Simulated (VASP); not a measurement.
Computed with PBE GGA, VASP's PBE PAW potentials (set 64) (plane waves; VASP).

VASP input:

KPOINTS:
```
kpoints
0
Gamma
4 4 1
0 0 0
```

File POSCAR:
```
Ge(111) with 1 F and Cl
1
    8.1458700000     0.0000000000     0.0000000000
   -4.0729350000     7.0545300000     0.0000000000
    0.0000000000     0.0000000000    29.5479970000
Ge H F Cl
32 4 1 3
Direct
  0.0000083642   0.9999916358   0.3080164550
  0.1666679868   0.3333334934   0.3348856847
  0.1667159330   0.3333574665   0.4192256520
  0.3332884911   0.1665779822   0.4476125016
  0.3333100287   0.1666210574   0.5323366577
  0.0000172574   0.9999827426   0.5607975481
  0.9994502539   0.0005497461   0.6454473238
  0.1669812851   0.3334901426   0.6722697357
  0.0000083642   0.5000167285   0.3080164550
  0.1666670000   0.8333330000   0.3348861981
  0.1666670000   0.8333330000   0.4191729893
  0.3332884911   0.6667115089   0.4476125016
  0.3333100287   0.6666899713   0.5323366577
  0.0000172574   0.5000345147   0.5607975481
  0.9994502539   0.4989005077   0.6454473238
  0.1666670000   0.8333330000   0.6710600687
  0.4999832715   0.9999916358   0.3080164550
  0.6666665066   0.3333334934   0.3348856847
  0.6666425335   0.3333574665   0.4192256520
  0.8333330000   0.1666670000   0.4476256882
  0.8333330000   0.1666670000   0.5323291575
  0.4999654853   0.9999827426   0.5607975481
  0.5010994923   0.0005497461   0.6454473238
  0.6665098574   0.3334901426   0.6722697357
  0.5000000000   0.5000000000   0.3080291842
  0.6666665066   0.8333320132   0.3348856847
  0.6666425335   0.8332840670   0.4192256520
  0.8334220178   0.6667115089   0.4476125016
  0.8333789426   0.6666899713   0.5323366577
  0.5000000000   0.5000000000   0.5607277266
  0.5000000000   0.5000000000   0.6453108508
  0.6665098574   0.8330187149   0.6722697357
  0.9999802723   0.0000197277   0.2549177311
  0.9999802723   0.4999605446   0.2549177311
  0.5000394554   0.0000197277   0.2549177311
  0.5000000000   0.5000000000   0.2549364354
  0.1666670000   0.8333330000   0.7316569306
  0.1667126517   0.3333558259   0.7461476338
  0.6666441741   0.8332873483   0.7461476338
  0.6666441741   0.3333558259   0.7461476338
```

**INCAR**
```
SYSTEM = Ge(111) with 1 F and Cl
PREC = Normal; ENCUT = 450; LREAL = Auto
LASPH = .TRUE.; SYMPREC = 1E-4
EDIFF = 1E-6; NELM = 100; NELMIN = 4
ALGO = Normal; LMAXMIX = 4
ISMEAR = 0; SIGMA = 0.05
GGA = PE
LWAVE = .FALSE.; LCHARG = .FALSE.; LORBIT = 11
LVHAR = .TRUE.
DIPOL = 0.5 0.5 0.5
LDIPOL = .TRUE.; IDIPOL = 3
```

POTCAR, in this order: Ge H F Cl (PBE.64 set). Program: vasp_std. Read from the step before: WAVECAR.

Output

OUTCAR:
```
 ion  position               nearest neighbor table
   1  0.000  1.000  0.308-  33 1.57  10 2.48   2 2.48  26 2.48
   2  0.167  0.333  0.335-  25 2.48   1 2.48   9 2.48   3 2.49
   3  0.167  0.333  0.419-   2 2.49   4 2.50  12 2.50  20 2.50
   4  0.333  0.167  0.448-  11 2.50   3 2.50  19 2.50   5 2.50
   5  0.333  0.167  0.532-  30 2.50   6 2.50  22 2.50   4 2.50
   6  0.000  1.000  0.561-  29 2.50   5 2.50  21 2.50   7 2.50
   7  0.999  0.001  0.645-  16 2.48   8 2.48  32 2.48   6 2.50
   8  0.167  0.333  0.672-  38 2.18   7 2.48  15 2.48  31 2.48
   9  0.000  0.500  0.308-  34 1.57  10 2.48  18 2.48   2 2.48
  10  0.167  0.833  0.335-   9 2.48  17 2.48   1 2.48  11 2.49
  11  0.167  0.833  0.419-  10 2.49  12 2.50   4 2.50  28 2.50
  12  0.333  0.667  0.448-  11 2.50   3 2.50  27 2.50  13 2.50
  13  0.333  0.667  0.532-  30 2.50  22 2.50  14 2.50  12 2.50
  14  0.000  0.500  0.561-  13 2.50  29 2.50  21 2.50  15 2.50
  15  0.999  0.499  0.645-  16 2.48  24 2.48   8 2.48  14 2.50
  16  0.167  0.833  0.671-  37 1.79  15 2.48  23 2.48   7 2.48
  17  0.500  1.000  0.308-  35 1.57  10 2.48  18 2.48  26 2.48
  18  0.667  0.333  0.335-  25 2.48  17 2.48   9 2.48  19 2.49
  19  0.667  0.333  0.419-  18 2.49  28 2.50   4 2.50  20 2.50
  20  0.833  0.167  0.448-  19 2.50  27 2.50   3 2.50  21 2.50
  21  0.833  0.167  0.532-  14 2.50  22 2.50   6 2.50  20 2.50
  22  0.500  1.000  0.561-  13 2.50   5 2.50  21 2.50  23 2.50
  23  0.501  0.001  0.645-  16 2.48  24 2.48  32 2.48  22 2.50
  24  0.667  0.333  0.672-  40 2.18  23 2.48  15 2.48  31 2.48
...
```

OSZICAR:
```
       N       E                     dE             d eps       ncg     rms          rms(c)
DAV:   1    -0.169410008085E+03   -0.16941E+03   -0.18261E-06   736   0.453E-03    0.139E-03
DAV:   2    -0.169410007984E+03    0.10073E-06   -0.55554E-07   560   0.370E-03    0.864E-04
DAV:   3    -0.169410007912E+03    0.72142E-07   -0.20843E-07   464   0.141E-03    0.806E-04
DAV:   4    -0.169410007890E+03    0.22177E-07   -0.99058E-08   464   0.798E-04
   1 F= -.16941001E+03 E0= -.16940981E+03  d E =-.388377E-03
```

### OUTCAR
```
------------------------ aborting loop because EDIFF is reached ----------------------------------------
  FORCE on cell =-STRESS in cart. coord.  units (eV):
  Direction    XX          YY          ZZ          XY          YZ          ZX
  --------------------------------------------------------------------------------------
  Total        4.0293222      4.0293218     -0.8821824     -0.0000000      0.0000000      0.0000000
  in kB        3.8019725      3.8019721     -0.8324063     -0.0000000      0.0000000      0.0000000
  external PRESSURE =       2.2571794 kB  Pullay stress =       0.0000000 kB
  volume of cell :     1697.98
      direct lattice vectors                 reciprocal lattice vectors
     8.145870000  0.000000000  0.000000000     0.122761596  0.070876444  0.000000000
    -4.072935000  7.054530000  0.000000000     0.000000000  0.141752888  0.000000000
     0.000000000  0.000000000 29.547997000     0.000000000  0.000000000  0.033843242
 POSITION                                       TOTAL-FORCE (eV/Angst)
 -----------------------------------------------------------------------------------
     -4.07283      7.05447      9.10127        -0.000814      0.000470      0.007851
      0.00001      2.35151      9.89520        -0.001013     -0.000585     -0.000315
      0.00030      2.35168     12.38728        -0.001510     -0.000872     -0.003546
      2.03646      1.17513     13.22605        -0.000000      0.006350      0.015985
      2.03646      1.17543     15.72948         0.000000     -0.001633     -0.003318
     -4.07272      7.05441     16.57044        -0.001493      0.000862     -0.005764
      8.13915      0.00388     19.07168         0.001650     -0.000953     -0.000133
      0.00192      2.35262     19.86422         0.005443      0.003143      0.000312
     -2.03647      3.52738      9.10127         0.000000     -0.000940      0.007851
     -2.03646      5.87877      9.89522        -0.000000      0.000000     -0.010856
     -2.03646      5.87877     12.38572         0.000000     -0.000000     -0.002900
     -0.00055      4.70334     13.22605         0.005499     -0.003175      0.015985
     -0.00028      4.70318     15.72948        -0.001414      0.000816     -0.003318
     -2.03647      3.52751     16.57044         0.000000     -0.001724     -0.005764
      6.10940      3.51951     19.07168         0.000000      0.001905     -0.000133
     -2.03646      5.87877     19.82848         0.000000     -0.000000     -0.017542
     -0.00010      7.05447      9.10127         0.000814      0.000470      0.007851
      4.07293      2.35151      9.89520         0.001013     -0.000585     -0.000315
      4.07264      2.35168     12.38728         0.001510     -0.000872     -0.003546
      6.10940      1.17576     13.22644         0.000000     -0.000000     -0.000590
      6.10940      1.17576     15.72926         0.000000     -0.000000     -0.003734
     -0.00021      7.05441     16.57044         0.001493      0.000862     -0.005764
      4.07965      0.00388     19.07168        -0.001650     -0.000953     -0.000133
      4.07102      2.35262     19.86422        -0.005443      0.003143      0.000312
      2.03647      3.52726      9.10165        -0.000000      0.000000      0.011077
      2.03647      5.87877      9.89520         0.000000      0.001170     -0.000315
      2.03647      5.87843     12.38728         0.000000      0.001744     -0.003546
      4.07347      4.70334     13.22605        -0.005499     -0.003175      0.015985
      4.07321      4.70318     15.72948         0.001414      0.000816     -0.003318
      2.03647      3.52726     16.56838         0.000000      0.000000     -0.003152
      2.03647      3.52726     19.06764         0.000000     -0.000000     -0.007206
      2.03647      5.87656     19.86422         0.000000     -0.006285      0.000312
      8.14563      0.00014      7.53231         0.000319     -0.000184      0.002489
      6.10940      3.52699      7.53231         0.000000      0.000369      0.002489
      4.07318      0.00014      7.53231        -0.000319     -0.000184      0.002489
      2.03647      3.52726      7.53286         0.000000     -0.000000     -0.000075
     -2.03646      5.87877     21.61900         0.000000     -0.000000      0.017039
      0.00028      2.35167     22.04717         0.000621      0.000359     -0.007581
      2.03647      5.87845     22.04717         0.000000     -0.000717     -0.007581
      4.07266      2.35167     22.04717        -0.000621      0.000359     -0.007581
 -----------------------------------------------------------------------------------
    total drift:                                0.011606     -0.006257     -0.097097
  FREE ENERGIE OF THE ION-ELECTRON SYSTEM (eV)
  ---------------------------------------------------
  free  energy   TOTEN  =      -169.4100078898 eV

  energy  without entropy=     -169.4096195133  energy(sigma->0) =     -169.40981370

 total charge

# of ion       s       p       d       tot
------------------------------------------
    1        1.109   1.283   0.068   2.460
    2        1.123   1.234   0.054   2.410
    3        1.129   1.213   0.054   2.397
    4        1.132   1.207   0.054   2.393
    5        1.133   1.204   0.054   2.392
    6        1.132   1.208   0.054   2.394
    7        1.138   1.235   0.052   2.425
    8        1.120   1.170   0.096   2.385
    9        1.109   1.283   0.068   2.460
   10        1.123   1.234   0.054   2.411
   11        1.129   1.214   0.054   2.398
   12        1.132   1.207   0.054   2.393
   13        1.133   1.204   0.054   2.392
   14        1.132   1.208   0.054   2.394
   15        1.138   1.235   0.052   2.425
   16        1.114   1.151   0.130   2.394
   17        1.109   1.283   0.068   2.460
   18        1.123   1.234   0.054   2.410
   19        1.129   1.213   0.054   2.397
   20        1.132   1.207   0.054   2.393
   21        1.133   1.204   0.054   2.391
   22        1.132   1.208   0.054   2.394
   23        1.138   1.235   0.052   2.425
   24        1.120   1.170   0.096   2.385
   25        1.109   1.283   0.068   2.460
   26        1.123   1.234   0.054   2.410
   27        1.129   1.213   0.054   2.397
   28        1.132   1.207   0.054   2.393
   29        1.133   1.204   0.054   2.392
   30        1.132   1.209   0.054   2.395
   31        1.139   1.229   0.053   2.421
   32        1.120   1.170   0.096   2.385
   33        0.528   0.011   0.000   0.539
   34        0.528   0.011   0.000   0.539
   35        0.528   0.011   0.000   0.539
   36        0.528   0.011   0.000   0.539
   37        1.762   4.309   0.000   6.071
   38        1.609   3.481   0.000   5.090
   39        1.609   3.481   0.000   5.090
   40        1.609   3.481   0.000   5.090
--------------------------------------------------
tot         44.758  53.788   1.981 100.526
```
(Selected blocks of OUTCAR.)

At this cut-off the stress carries a Pulay error, which pulls relaxed volumes low.

The cell is a thin slab with vacuum, built from Ge (diamond).
